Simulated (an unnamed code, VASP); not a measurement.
# Be (linear Be chain): VASP beside the unnamed code, part 2 of 2

Wanted: the spread between two codes on one cell, functional and k mesh. The structure shown is the end of the unnamed-code relaxation below.

VASP 6.6.1 and the unnamed code.

So far: The starting structure; the unnamed code: relaxation, LDA; VASP: single point, LDA; Differences; the unnamed code: relaxation, PBE.

**6. VASP: single point, PBE**

Level of this step: PBE, zero-moment start; plane waves and PAW (Be) (VASP).

The same cell, functional, mesh and smearing now go to VASP, with its own data sets.

INCAR

```
SYSTEM = Be
PREC = Accurate
ENCUT = 600
EDIFF = 1E-06
NELM = 200
ISMEAR = -1
SIGMA = 0.05
LREAL = .FALSE.
ALGO = Normal
GGA = PE
NBANDS = 7
ISPIN = 2
MAGMOM = -0
LORBIT = 11
LWAVE = .FALSE.
LCHARG = .FALSE.
ISIF = 2
LASPH = .TRUE.
GGA_COMPAT = .FALSE.
```

POSCAR

```
Be
1.0
    7.5000000000      0.0000000000      0.0000000000
    0.0000000000      7.5000000000      0.0000000000
    0.0000000000      0.0000000000      2.1555388428
Be
1
Direct
    0.5000000000      0.5000000000      0.0000000000
```

KPOINTS

```
Automatic mesh
0
Gamma
1 1 45
0 0 0
```

The projector-augmented-wave data sets are Be (PBE family, release 64).

On the command line:

```
$ mpirun -np 1 vasp_std
```

Numbers of over 12 decimals in the logs are rounded to 6 here.

What it wrote:

```text
[banner, memory and clock lines left out]
running    1 mpi-ranks, on    1 nodes
[...]
LDA part: xc-table for (Slater+PW92), standard interpolation
 POSCAR, INCAR and KPOINTS ok, starting setup
[...]
entering main loop
       N       E                     dE             d eps       ncg     rms          rms(c)
DAV:   1     0.272381013218E+01    0.27238E+01   -0.62631E+02   644   0.177E+02
DAV:   2    -0.149424857887E+01   -0.42181E+01   -0.31882E+01   840   0.175E+01
DAV:   3    -0.169284219607E+01   -0.19859E+00   -0.19859E+00   840   0.521E+00
DAV:   4    -0.169366011147E+01   -0.81792E-03   -0.81792E-03  1001   0.368E-01
[...]
DAV:  14    -0.139079586370E+01   -0.33286E-05   -0.18026E-05   644   0.328E-02    0.759E-04
DAV:  15    -0.139079189009E+01    0.39736E-05   -0.73269E-06   644   0.209E-02    0.192E-04
DAV:  16    -0.139079168678E+01    0.20332E-06   -0.11286E-06   644   0.105E-02
   1 F= -.13907917E+01 E0= -.13900316E+01  d E =-.152024E-02  mag=    -0.0000
```

Hardware: 1 MPI rank of Intel Xeon Platinum 8488C (Sapphire Rapids), shared host.

From OUTCAR (step 6):

```text
  Total       -0.0691016     -0.0691016      0.0024685      0.0000000      0.0000000      0.0000000
  in kB       -0.9131043     -0.9131043      0.0326183      0.0000000      0.0000000      0.0000000
  external PRESSURE =      -0.5978634 kB  Pullay stress =       0.0000000 kB

  FREE ENERGIE OF THE ION-ELECTRON SYSTEM (eV)
  ---------------------------------------------------
  free  energy   TOTEN  =        -1.3907916868 eV

  energy  without entropy=       -1.3892714439  energy(sigma->0) =       -1.39003157

 magnetization (x)
# of ion       s       p       d       tot
------------------------------------------
    1       -0.000  -0.000   0.000  -0.000

[... 2 parts as in an earlier step ...]

[... 2 further parts left out ...]
[key lines of the parts left out:]
E-fermi :  -2.4338
```

**7. Side by side**

The two programs side by side:

| quantity | unnamed code | VASP | difference |
| --- | --- | --- | --- |
| pressure (GPa) | -0.06 | -0.06 | 0.00 |

**8. The unnamed code: relaxation, PBEsol**

This run makes the geometry at which the two programs are then compared. The cell compared in this pair holds 121.51 Å³, against 121.25 Å³ for the pair before.

The structure compared here is the end of the unnamed-code relaxation.

input.yaml

```yaml
crystal:
  lattice:
    - [7.5, 0.0, 0.0]
    - [0.0, 7.5, 0.0]
    - [0.0, 0.0, 1.7856]
  atoms:
    - { symbol: Be, position: [0.5, 0.5, 0.0], spin: 0.5 }
magnetization:
  spin_polarized: true
kpoints:
  mp_grid: { grid: [1, 1, 45] }
scf:
  occupations: { method: fermi_dirac, width: 0.05 }
hamiltonian:
  xc: pbesol
relax:
  cell: { fix: [a, b, alpha, beta, gamma] }
  max_steps: 60
```

On the command line:

```
$ dft run input.yaml --threads 4 --pin off --max-ram 8192MiB --backend cpu --events-out ev --progress --plain --runs-dir out
```

What it wrote:

```text
[...]
Crystal: 1 atoms, lattice volume = 100.440 Å³
Basis set: ecut = 420 eV, 1925 PW (Γ), exchange–correlation on 108×108×24 points (8 copies of the dense FFT grid, shifted against one another)
Bands: 6, of which v1, the nominal top of the filled ones, is band 1 counted from 1 (0 counted from 0)
Symmetry: 16 space group operations
[...]
-0.087937       0.000000       0.000000
        0.000000      -0.087937       0.000000
        0.000000       0.000000       0.006503
  P = ⅓ Tr σ = -0.0565 GPa (-0.565 kbar)
--- Relaxed structure (7 steps of the walk, 7 accepted, 2 SCFs on fresh bases) ---
[...]
cell:  # Å, volume = 121.5069 Å³
    - [7.5, 0.0, 0.0]
    - [0.0, 7.5, 0.0]
    - [0.0, 0.0, 2.160123]
  atoms:
    - { symbol: Be, position: [0.5, 0.5, 0.0] }
[key lines of the parts left out:]
SCF converged after 3 iterations
Magnetization: -0.0000 μB (1.0000 up, 1.0000 down)
Free energy (F): -87.766080 eV
Fermi energy:    -2.361648 eV
```

The job ended after 8.3 s (4 threads of Intel Xeon 6975P-C (Granite Rapids), shared host).

**9. VASP: single point, PBEsol**

The same cell, functional, mesh and smearing now go to VASP, with its own data sets.

INCAR, as its differences from that of step 6:

```diff
@@ -9,3 +9,3 @@
 ALGO = Normal
-GGA = PE
+GGA = PS
 NBANDS = 7
```

POSCAR, as its differences from that of step 6:

```diff
@@ -4,3 +4,3 @@
     0.0000000000      7.5000000000      0.0000000000
-    0.0000000000      0.0000000000      2.1555388428
+    0.0000000000      0.0000000000      2.1601234988
 Be
```

KPOINTS is that of step 6.

On the command line:

```
$ mpirun -np 1 vasp_std
```

What it wrote:

```text
[banner, memory and clock lines left out]
running    1 mpi-ranks, on    1 nodes
[...]
|                                                                             |
|               ----> ADVICE to this user running VASP <----                  |
|                                                                             |
|     You enforced a specific xc type in the INCAR file but a different       |
|     [... a line on the potential file left out ...]
|     I HOPE YOU KNOW WHAT YOU ARE DOING!                                     |
|                                                                             |

 LDA part: xc-table for (Slater+PW92), standard interpolation
 POSCAR, INCAR and KPOINTS ok, starting setup
[...]
entering main loop
       N       E                     dE             d eps       ncg     rms          rms(c)
DAV:   1     0.249884381553E+01    0.24988E+01   -0.65658E+02   644   0.189E+02
DAV:   2    -0.154537099079E+01   -0.40442E+01   -0.28826E+01   812   0.167E+01
DAV:   3    -0.172243506793E+01   -0.17706E+00   -0.17706E+00   819   0.510E+00
DAV:   4    -0.172342660372E+01   -0.99154E-03   -0.99154E-03   973   0.405E-01
[...]
DAV:  12    -0.141514941337E+01   -0.75983E-04   -0.64006E-05   644   0.607E-02    0.389E-03
DAV:  13    -0.141519104683E+01   -0.41633E-04   -0.32155E-05   644   0.360E-02    0.153E-03
DAV:  14    -0.141519192396E+01   -0.87714E-06   -0.47827E-06   644   0.166E-02
   1 F= -.14151919E+01 E0= -.14139503E+01  d E =-.248323E-02  mag=    -0.0000
```

From OUTCAR (step 9):

```text
  Total       -0.0661056     -0.0661056      0.0278055      0.0000000      0.0000000     -0.0000000
  in kB       -0.8716615     -0.8716615      0.3666406      0.0000000      0.0000000     -0.0000000
  external PRESSURE =      -0.4588941 kB  Pullay stress =       0.0000000 kB

  FREE ENERGIE OF THE ION-ELECTRON SYSTEM (eV)
  ---------------------------------------------------
  free  energy   TOTEN  =        -1.4151919240 eV

  energy  without entropy=       -1.4127086981  energy(sigma->0) =       -1.41395031

 magnetization (x)
# of ion       s       p       d       tot
------------------------------------------
    1        0.000  -0.000   0.000  -0.000

[... 2 parts as in an earlier step ...]

[... 2 further parts left out ...]
[key lines of the parts left out:]
E-fermi :  -2.4339
```

**10. Comparison**

What differs besides the data sets and the points named for the pairs above, as far as they apply: the unnamed code makes its cores anew for this functional, VASP keeps those of its PBE data sets. Total energies have different zeros and are not compared.

The two programs side by side:

| quantity | unnamed code | VASP | difference |
| --- | --- | --- | --- |
| pressure (GPa) | -0.06 | -0.05 | -0.01 |

**11. Outcome**

```yaml
difference_in_pressure_single_point_lda: -1.9e-4 GPa
difference_in_pressure_single_point_pbe: 6.8e-4 GPa
difference_in_pressure_single_point_pbesol: -0.011 GPa
```

In words: The difference in pressure is -0.011 GPa (single point, PBEsol), within the 1 GPa picked in this series as the mark of a large difference. 1 further pair of this series is not shown here. Such differences can come from data sets, numerical settings and the points named under the comparisons, not from the functional's error against experiment.

[Lines on the potential files, build, host, timing and source positions are cut from VASP's logs without a mark.]

[Logs are printed without paths, hosts, clocks, repeated set-up lines and the standing remarks that a program may print on its own settings, such as how far it seeks lower states.]

[Hosts, paths, dates, database ids (printed as entryN), source tags and the programs' standing remarks are cut or masked in the printed files.]

[VASP runs that did not converge can be left out without a line of their own.]
